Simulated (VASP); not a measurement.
# PtF2: single point with PBE+U

PtF2:

```
CELL_PARAMETERS angstrom
1.56477 0.90342 4.73090
-1.56477 0.90342 4.73090
0.00000 -1.80685 4.73090
ATOMIC_POSITIONS crystal
Pt 0.00000 0.00000 0.00000
F 0.25200 0.25200 0.25200
F 0.74800 0.74800 0.74800
```

The cell was built by a generator and needn't be a form met in nature.

```json
{"Program": "VASP 6.6.1", "Task": "single point", "Functional": "PBE", "Potentials or basis": "VASP PAW PBE potentials, release 64 (Pt, F)", "Cutoff": "520 eV", "k mesh": "7 × 7 × 7", "Occupations": "gaussian, width 0.05 eV", "Spin": "collinear spin, ferromagnetic start", "Starting moments": "[0.5, 0.0, 0.0] μB", "Fixed moment": "3 μB", "Hubbard terms": "Pt d U = 6 eV"}
```

- Pressure: 28.8 GPa
- Largest force: 2.206 eV/Å
- Net moment: 3.00 μB per cell
- Site moments: Pt +2.28; F +0.32 μB
- Valence electrons inside the program's atomic spheres: Pt 9.05; F 6.05

Forces on the atoms (eV/Å):
```
Pt   0.000  0.000  0.000
F    0.000  0.000 -2.206
F    0.000  0.000  2.206
```

Stress tensor (GPa, compression positive):
```
32.03  0.00  0.00
 0.00 32.03  0.00
 0.00  0.00 22.36
```

Eigenvalues of the final occupation matrices:
| site | spin | trace | eigenvalues |
| --- | --- | --- | --- |
| site 1 d | 1 | 5.08 | 0.98 0.98 0.98 1.06 1.06 |
| site 1 d | 2 | 3.01 | 0.22 0.22 0.79 0.79 0.97 |

It took 4 min on 1 thread of AMD EPYC 7R43 64-Core Processor (Zen 3), on a shared host, peak memory 0.27 GiB.

Caveat: the moment is held away from its start; the pressure on the cell as given is tens of GPa; the total moment is fixed, so each spin has its own Fermi level; forces of over 1 eV/Å show positions far from the minimum, so gaps and moduli don't describe the material at rest. Spin-orbit coupling is left out, which matters for the levels of Pt.
